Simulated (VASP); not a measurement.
# The defect Mg_Ti in a supercell of Mg2TiO4 (Imma), part 2 of 9

How easily does the defect Mg_Ti form in Mg2TiO4 (Imma)? The host is relaxed first, then a supercell is run with and without the defect. The start is a computed cell from the Materials Project.

VASP 6.6.1, plane waves and PAW; the level of theory is named at each step.

So far. Step 2 (Relaxing the host crystal): The run ended after 6 ionic steps, 0.064 eV below its first step, once forces and stress met EDIFFG = -0.03. The relaxed cell has a, b, c = 5.943, 5.965, 8.472 Å (conventional setting).

### 3. Screening in the host

Level of this step: PBEsol, no spin polarisation; plane waves and PAW (Mg, Ti, O) (VASP).

Charged cells interact with their images through the host's screening, so the correction needs its dielectric constant.

The input, INCAR:

```
SYSTEM = Mg2TiO4
PREC = Accurate
ENCUT = 400
EDIFF = 1E-08
NELM = 120
ISMEAR = 0
SIGMA = 0.05
LREAL = .FALSE.
ALGO = Normal
GGA = PS
NBANDS = 46
LWAVE = .FALSE.
LCHARG = .FALSE.
KPAR = 4
LEPSILON = .TRUE.
IBRION = 8
NSW = 1
```

The input, POSCAR:

```
Mg2TiO4
1.0
   -2.9715434289      2.9823421149      4.2361758545
    2.9715434289     -2.9823421149      4.2361758545
    2.9715434289      2.9823421149     -4.2361758545
Mg Ti O
4 2 8
Direct
    0.8860167213      0.1360167213      0.7500000000
    0.5000000000      0.5000000000      0.5000000000
    0.5000000000      0.0000000000      0.0000000000
    0.1139832787      0.8639832787      0.2500000000
    0.0000000000      0.5000000000      0.5000000000
    0.5000000000      0.5000000000      0.0000000000
    0.7482126803      0.2728763687      0.0246636884
    0.7482126803      0.7235489920      0.4753363116
    0.2872065843      0.2719237299      0.0152828544
    0.7566408755      0.2719237299      0.4847171456
    0.2433591245      0.7280762701      0.5152828544
    0.2517873197      0.2764510080      0.5246636884
    0.7127934157      0.7280762701      0.9847171456
    0.2517873197      0.7271236313      0.9753363116
```

The input, KPOINTS:

```
Automatic mesh
0
Gamma
5 5 5
0 0 0
```

The projector-augmented-wave data sets are Mg, Ti and O (PBE family, release 64).

Started as:

```
mpirun -np 4 vasp_std
```

Log:

```text
[banner, memory and clock lines left out]
running    4 mpi-ranks, on    1 nodes
 distrk:  each k-point on    1 cores,    4 groups
 distr:  one band on    1 cores,    1 groups

 POSCAR found type information on POSCAR MgTiO
 POSCAR found :  3 types and      14 ions
 [... a notice as in an earlier step ...]

 LDA part: xc-table for (Slater+PW92), standard interpolation
 POSCAR, INCAR and KPOINTS ok, starting setup
 FFT: planning ... GRIDC
 FFT: planning ... GRID_SOFT
 FFT: planning ... GRID
 WAVECAR not read
 entering main loop
       N       E                     dE             d eps       ncg     rms          rms(c)
DAV:   1     0.538502327597E+03    0.53850E+03   -0.24038E+04  2484   0.107E+03
DAV:   2    -0.520201702264E+02   -0.59052E+03   -0.55065E+03  3076   0.295E+02
DAV:   3    -0.127574825167E+03   -0.75555E+02   -0.74601E+02  2848   0.126E+02
DAV:   4    -0.129387547292E+03   -0.18127E+01   -0.18063E+01  2942   0.225E+01
DAV:   5    -0.129434646390E+03   -0.47099E-01   -0.47086E-01  2968   0.355E+00    0.436E+01
DAV:   6    -0.106548869534E+03    0.22886E+02   -0.88339E+01  3600   0.489E+01    0.133E+01
DAV:   7    -0.106413153680E+03    0.13572E+00   -0.13808E+01  3600   0.244E+01    0.144E+01
DAV:   8    -0.105795705775E+03    0.61745E+00   -0.96501E-01  3414   0.994E+00    0.344E+00
DAV:   9    -0.105761405760E+03    0.34300E-01   -0.20144E-01  2756   0.269E+00    0.151E+00
DAV:  10    -0.105743456944E+03    0.17949E-01   -0.37655E-02  3002   0.194E+00    0.361E-01
DAV:  11    -0.105744634208E+03   -0.11773E-02   -0.13636E-02  2716   0.486E-01    0.150E-01
DAV:  12    -0.105744547898E+03    0.86310E-04   -0.14493E-03  2816   0.183E-01    0.149E-01
DAV:  13    -0.105744358154E+03    0.18974E-03   -0.24958E-04  2986   0.198E-01    0.321E-02
DAV:  14    -0.105744353684E+03    0.44706E-05   -0.10011E-04  2736   0.520E-02    0.147E-02
DAV:  15    -0.105744354252E+03   -0.56873E-06   -0.71861E-06  3144   0.200E-02    0.132E-02
DAV:  16    -0.105744353111E+03    0.11408E-05   -0.33951E-06  3346   0.145E-02    0.407E-03
DAV:  17    -0.105744353037E+03    0.74790E-07   -0.44563E-07  2934   0.416E-03    0.739E-04
DAV:  18    -0.105744353113E+03   -0.76523E-07   -0.69046E-08  2682   0.127E-03    0.403E-04
DAV:  19    -0.105744353110E+03    0.27858E-08   -0.13327E-09  1560   0.248E-04
   1 F= -.10574435E+03 E0= -.10574435E+03  d E =-.223369E-16
 Linear response reoptimize wavefunctions to high precision
DAV:   1    -0.105744353115E+03   -0.41036E-08   -0.49264E-09  1428   0.393E-04
DAV:   2    -0.105744353115E+03   -0.11460E-09   -0.68331E-10  1242   0.138E-04
DAV:   3    -0.105744353115E+03   -0.70941E-10   -0.99747E-11  1242   0.461E-05
 Linear response G [H, r] |phi>, progress :
  Direction:   1
       N       E                     dE             d eps       ncg     rms
RMM:   1    -0.231792024193E+03   -0.23179E+03    0.29198E+02  5612   0.104E+02
RMM:   2    -0.231141377530E+03    0.65065E+00   -0.16994E+01  3833   0.221E+01
RMM:   3    -0.231817016798E+03   -0.67564E+00   -0.16951E+00  4107   0.424E+00
RMM:   4    -0.231844365104E+03   -0.27348E-01   -0.58565E-02  4202   0.827E-01
RMM:   5    -0.231846228118E+03   -0.18630E-02   -0.32563E-03  4233   0.179E-01
RMM:   6    -0.231846326133E+03   -0.98014E-04   -0.20088E-04  4296   0.422E-02
RMM:   7    -0.231846333420E+03   -0.72871E-05   -0.14310E-05  4347   0.104E-02
RMM:   8    -0.231846333967E+03   -0.54677E-06   -0.12058E-06  4379   0.266E-03
RMM:   9    -0.231846334012E+03   -0.45163E-07   -0.81003E-07  3954   0.749E-04
RMM:  10    -0.231846334016E+03   -0.46724E-08   -0.12057E-06  3355   0.256E-04
RMM:  11    -0.231846334021E+03   -0.41985E-08   -0.28820E-06  2614   0.132E-04
RMM:  12    -0.231846334000E+03    0.20999E-07   -0.99008E-07  1991   0.105E-04
RMM:  13    -0.231846333996E+03    0.31150E-08    0.43599E-07  1539   0.997E-05
RMM:  14    -0.231846333987E+03    0.93491E-08   -0.20341E-06  1297   0.994E-05
RMM:  15    -0.231846333990E+03   -0.33259E-08   -0.92420E-08  1097   0.100E-04
 Linear response G [H, r] |phi>, progress :
  Direction:   2
       N       E                     dE             d eps       ncg     rms
RMM:   1    -0.233743180475E+03   -0.23374E+03    0.27104E+02  5661   0.105E+02
RMM:   2    -0.231866394447E+03    0.18768E+01   -0.17217E+01  3850   0.221E+01
RMM:   3    -0.232460651012E+03   -0.59426E+00   -0.13518E+00  4121   0.412E+00
RMM:   4    -0.232486392834E+03   -0.25742E-01   -0.46663E-02  4203   0.796E-01
RMM:   5    -0.232487842257E+03   -0.14494E-02   -0.25448E-03  4222   0.168E-01
RMM:   6    -0.232487930010E+03   -0.87753E-04   -0.16069E-04  4302   0.395E-02
RMM:   7    -0.232487935639E+03   -0.56292E-05   -0.89305E-06  4373   0.960E-03
RMM:   8    -0.232487936415E+03   -0.77590E-06   -0.37737E-06  4355   0.242E-03
RMM:   9    -0.232487936458E+03   -0.42178E-07   -0.24063E-06  3964   0.682E-04
RMM:  10    -0.232487936455E+03    0.29569E-08    0.20824E-05  3328   0.239E-04
RMM:  11    -0.232487936443E+03    0.12013E-07    0.17728E-05  2450   0.130E-04
RMM:  12    -0.232487936397E+03    0.45491E-07    0.17586E-05  1848   0.107E-04
RMM:  13    -0.232487936387E+03    0.97621E-08    0.14225E-05  1429   0.103E-04
RMM:  14    -0.232487936350E+03    0.37207E-07    0.15092E-05  1191   0.103E-04
RMM:  15    -0.232487936246E+03    0.10381E-06    0.12814E-05  1005   0.103E-04
 Linear response G [H, r] |phi>, progress :
  Direction:   3
       N       E                     dE             d eps       ncg     rms
RMM:   1    -0.245315640956E+03   -0.24532E+03    0.19929E+02  5702   0.108E+02
RMM:   2    -0.233182980623E+03    0.12133E+02   -0.18846E+01  3857   0.228E+01
RMM:   3    -0.233848394987E+03   -0.66541E+00   -0.15244E+00  4134   0.422E+00
RMM:   4    -0.233876903143E+03   -0.28508E-01   -0.51339E-02  4235   0.807E-01
RMM:   5    -0.233878488360E+03   -0.15852E-02   -0.30639E-03  4288   0.174E-01
RMM:   6    -0.233878594348E+03   -0.10599E-03   -0.19385E-04  4313   0.411E-02
RMM:   7    -0.233878600864E+03   -0.65158E-05   -0.10973E-05  4375   0.102E-02
RMM:   8    -0.233878601714E+03   -0.85019E-06   -0.28678E-06  4402   0.266E-03
RMM:   9    -0.233878601975E+03   -0.26093E-06   -0.16855E-04  4069   0.781E-04
RMM:  10    -0.233878601963E+03    0.12499E-07   -0.17982E-04  3416   0.298E-04
RMM:  11    -0.233878601903E+03    0.59661E-07   -0.17310E-04  2589   0.176E-04
RMM:  12    -0.233878601893E+03    0.10624E-07   -0.17524E-04  1955   0.149E-04
RMM:  13    -0.233878601690E+03    0.20275E-06   -0.18006E-04  1521   0.145E-04
RMM:  14    -0.233878601774E+03   -0.84536E-07   -0.19268E-04  1270   0.144E-04
RMM:  15    -0.233878601830E+03   -0.55930E-07   -0.19620E-04  1182   0.144E-04
[...]
RMM:   2    -0.368459779995E+00    0.89136E-02   -0.10508E-02  8551   0.452E-01    0.292E-01
RMM:   3    -0.369672772332E+00   -0.12130E-02   -0.18167E-03  8669   0.149E-01    0.239E-01
RMM:   4    -0.370319305607E+00   -0.64653E-03   -0.31089E-04  8785   0.685E-02    0.106E-01
RMM:   5    -0.371250461471E+00   -0.93116E-03   -0.22954E-04  8576   0.593E-02    0.259E-02
RMM:   6    -0.371323203513E+00   -0.72742E-04   -0.14037E-05  9597   0.135E-02    0.881E-03
RMM:   7    -0.371234171495E+00    0.89032E-04   -0.20401E-06  9008   0.846E-03    0.265E-03
RMM:   8    -0.371255452741E+00   -0.21281E-04   -0.11845E-06  9483   0.284E-03    0.441E-04
RMM:   9    -0.371254732900E+00    0.71984E-06   -0.20064E-07 10143   0.711E-04    0.278E-04
RMM:  10    -0.371254182234E+00    0.55067E-06    0.12148E-07 10015   0.261E-04    0.660E-05
RMM:  11    -0.371254247898E+00   -0.65664E-07    0.42802E-08  9930   0.598E-05    0.175E-05
RMM:  12    -0.371254328452E+00   -0.80555E-07   -0.27037E-08 10148   0.221E-05    0.829E-06
RMM:  13    -0.371254340887E+00   -0.12435E-07   -0.41613E-10 10036   0.695E-06    0.233E-06
RMM:  14    -0.371254345370E+00   -0.44827E-08   -0.26283E-09 10206   0.406E-06    0.221E-06
 first order change of Fermi-energy   0.12481E-04
 force on displaced ion       7 direction 2 :   0.000 -10.199   0.001
 Born effective charge ion    7 direction 2 :  -0.000  -3.516   0.000
 Linear response progress:
  Degree of freedom:  12/ 15
       N       E                     dE             d eps       ncg     rms          rms(c)
RMM:   1    -0.371773185347E+00   -0.37177E+00    0.36103E-01  6633   0.239E+00
RMM:   2    -0.369009451689E+00    0.27637E-02   -0.95299E-03  5487   0.379E-01    0.129E-01
RMM:   3    -0.370376795120E+00   -0.13673E-02   -0.11690E-03  5518   0.123E-01    0.685E-02
RMM:   4    -0.371793429545E+00   -0.14166E-02   -0.54618E-04  5195   0.858E-02    0.213E-02
RMM:   5    -0.372025721540E+00   -0.23229E-03   -0.68417E-05  5953   0.248E-02    0.117E-02
RMM:   6    -0.371985676102E+00    0.40045E-04   -0.51986E-06  5641   0.821E-03    0.591E-03
RMM:   7    -0.371989041011E+00   -0.33649E-05   -0.12527E-06  5682   0.486E-03    0.128E-03
RMM:   8    -0.372011636148E+00   -0.22595E-04   -0.14346E-07  5760   0.147E-03    0.544E-04
RMM:   9    -0.372012177402E+00   -0.54125E-06   -0.34846E-09  6256   0.504E-04    0.180E-04
RMM:  10    -0.372010158358E+00    0.20190E-05    0.24633E-09  6157   0.157E-04    0.539E-05
RMM:  11    -0.372010142753E+00    0.15605E-07   -0.14621E-08  6362   0.460E-05    0.224E-05
RMM:  12    -0.372009970993E+00    0.17176E-06    0.50089E-09  6162   0.253E-05    0.687E-06
RMM:  13    -0.372010001128E+00   -0.30135E-07   -0.91845E-09  6312   0.894E-06    0.338E-06
RMM:  14    -0.372010021101E+00   -0.19973E-07    0.31343E-09  6033   0.266E-06    0.147E-06
RMM:  15    -0.372010016949E+00    0.41528E-08    0.13522E-09  4983   0.188E-06    0.362E-07
 first order change of Fermi-energy   0.96865E-01
 force on displaced ion       7 direction 3 :   2.932  -0.000 -10.133
 Born effective charge ion    7 direction 3 :   0.041   0.000  -1.493
 Linear response progress:
  Degree of freedom:  13/ 15
       N       E                     dE             d eps       ncg     rms          rms(c)
RMM:   1    -0.369722634421E+00   -0.36972E+00    0.33178E-01 10972   0.230E+00
RMM:   2    -0.368000373503E+00    0.17223E-02   -0.10381E-02  9019   0.339E-01    0.129E-01
RMM:   3    -0.369361059642E+00   -0.13607E-02   -0.11890E-03  8715   0.119E-01    0.658E-02
RMM:   4    -0.370928814351E+00   -0.15678E-02   -0.73884E-04  8451   0.966E-02    0.165E-02
RMM:   5    -0.371020358849E+00   -0.91544E-04   -0.61186E-05  9725   0.232E-02    0.103E-02
RMM:   6    -0.370935322748E+00    0.85036E-04   -0.79895E-06  9015   0.105E-02    0.215E-03
RMM:   7    -0.370984949093E+00   -0.49626E-04   -0.57999E-07  9556   0.297E-03    0.684E-04
RMM:   8    -0.370989378463E+00   -0.44294E-05   -0.41358E-08 10225   0.733E-04    0.341E-04
RMM:   9    -0.370987392205E+00    0.19863E-05   -0.42335E-09  9926   0.281E-04    0.668E-05
RMM:  10    -0.370987060730E+00    0.33147E-06   -0.48833E-09 10061   0.547E-05    0.392E-05
RMM:  11    -0.370986854026E+00    0.20670E-06   -0.76003E-10  9453   0.337E-05    0.108E-05
RMM:  12    -0.370986935014E+00   -0.80988E-07   -0.80416E-10 10404   0.999E-06    0.362E-06
RMM:  13    -0.370986956502E+00   -0.21488E-07   -0.17197E-10  9668   0.316E-06    0.194E-06
RMM:  14    -0.370986970398E+00   -0.13896E-07    0.76555E-10  9377   0.234E-06    0.607E-07
RMM:  15    -0.370986964028E+00    0.63693E-08    0.35378E-10  5562   0.735E-07    0.289E-07
 first order change of Fermi-energy   0.16545E-04
 force on displaced ion       9 direction 1 :  -8.596   0.000   0.001
 Born effective charge ion    9 direction 1 :  -1.476   0.000  -0.000
 Linear response progress:
  Degree of freedom:  14/ 15
       N       E                     dE             d eps       ncg     rms          rms(c)
RMM:   1    -0.371411230757E+00   -0.37141E+00    0.36728E-01  6730   0.234E+00
RMM:   2    -0.369193914997E+00    0.22173E-02   -0.11408E-02  5568   0.359E-01    0.139E-01
RMM:   3    -0.370536590796E+00   -0.13427E-02   -0.15212E-03  5425   0.133E-01    0.740E-02
RMM:   4    -0.371903734620E+00   -0.13671E-02   -0.65400E-04  5259   0.910E-02    0.288E-02
RMM:   5    -0.372233571851E+00   -0.32984E-03   -0.94536E-05  5778   0.293E-02    0.142E-02
RMM:   6    -0.372221692128E+00    0.11880E-04   -0.56754E-06  5795   0.847E-03    0.779E-03
RMM:   7    -0.372217154742E+00    0.45374E-05   -0.20891E-06  5731   0.655E-03    0.157E-03
RMM:   8    -0.372230168044E+00   -0.13013E-04   -0.12822E-07  5966   0.144E-03    0.712E-04
RMM:   9    -0.372233027905E+00   -0.28599E-05   -0.17288E-08  6066   0.513E-04    0.412E-04
RMM:  10    -0.372231312696E+00    0.17152E-05   -0.16278E-08  6121   0.290E-04    0.116E-04
RMM:  11    -0.372230746201E+00    0.56649E-06   -0.16944E-08  6232   0.756E-05    0.493E-05
RMM:  12    -0.372230393560E+00    0.35264E-06   -0.10955E-08  6211   0.475E-05    0.175E-05
RMM:  13    -0.372230387346E+00    0.62136E-08   -0.74738E-09  6364   0.136E-05    0.633E-06
 first order change of Fermi-energy  -0.98587E-01
 force on displaced ion       9 direction 2 :  -0.000 -13.638  -3.241
 Born effective charge ion    9 direction 2 :   0.000  -1.778   0.030
 Linear response progress:
  Degree of freedom:  15/ 15
       N       E                     dE             d eps       ncg     rms          rms(c)
RMM:   1    -0.382720959986E+00   -0.38272E+00    0.26777E-01  7086   0.242E+00
RMM:   2    -0.369697860233E+00    0.13023E-01   -0.13048E-02  5445   0.472E-01    0.351E-01
RMM:   3    -0.370762009470E+00   -0.10641E-02   -0.36359E-03  5713   0.195E-01    0.307E-01
RMM:   4    -0.371158494644E+00   -0.39649E-03   -0.65322E-04  5652   0.918E-02    0.149E-01
RMM:   5    -0.372275777188E+00   -0.11173E-02   -0.41063E-04  5565   0.750E-02    0.409E-02
RMM:   6    -0.372382692306E+00   -0.10692E-03   -0.18017E-05  5804   0.164E-02    0.114E-02
RMM:   7    -0.372312595367E+00    0.70097E-04   -0.49807E-06  6061   0.838E-03    0.548E-03
RMM:   8    -0.372292686771E+00    0.19909E-04   -0.63809E-07  5756   0.293E-03    0.252E-03
RMM:   9    -0.372282343666E+00    0.10343E-04   -0.80196E-07  5978   0.273E-03    0.112E-03
RMM:  10    -0.372279696231E+00    0.26474E-05    0.10276E-07  6162   0.975E-04    0.283E-04
RMM:  11    -0.372280014108E+00   -0.31788E-06   -0.94825E-09  6132   0.265E-04    0.168E-04
RMM:  12    -0.372280196356E+00   -0.18225E-06   -0.43895E-08  6146   0.158E-04    0.257E-05
RMM:  13    -0.372280130506E+00    0.65849E-07   -0.60463E-09  6274   0.269E-05    0.136E-05
RMM:  14    -0.372280144956E+00   -0.14449E-07    0.41792E-10  6244   0.826E-06    0.741E-06
RMM:  15    -0.372280160973E+00   -0.16017E-07    0.29160E-10  6154   0.906E-06    0.194E-06
RMM:  16    -0.372280160041E+00    0.93158E-09    0.38200E-09  5376   0.179E-06    0.126E-06
 first order change of Fermi-energy  -0.41373E-01
 force on displaced ion       9 direction 3 :   0.000  -3.241 -17.300
 Born effective charge ion    9 direction 3 :   0.000   0.050  -3.122
 Born effective charges drift removed
 Linear response finished
```

Run time: 14 min. Hardware: 4 MPI ranks of Intel Xeon 6975P-C (Granite Rapids), shared host; peak memory 3.3 GiB; 55 min of CPU time.

(Continued in part 3 of 9.)

[Lines on the potential files, build, host, timing and source positions are cut from VASP's logs without a mark.]

[Logs are printed without paths, hosts, clocks, repeated set-up lines and the standing remarks that a program may print on its own settings, such as how far it seeks lower states.]

[Hosts, paths, dates, database ids (printed as entryN), source tags and the programs' standing remarks are cut or masked in the printed files.]

[In band tables of VASP the shares of atoms and orbitals are scaled to a sum of 1 inside the atoms' spheres.]

[Runs that stopped without an error message from VASP are left out.]
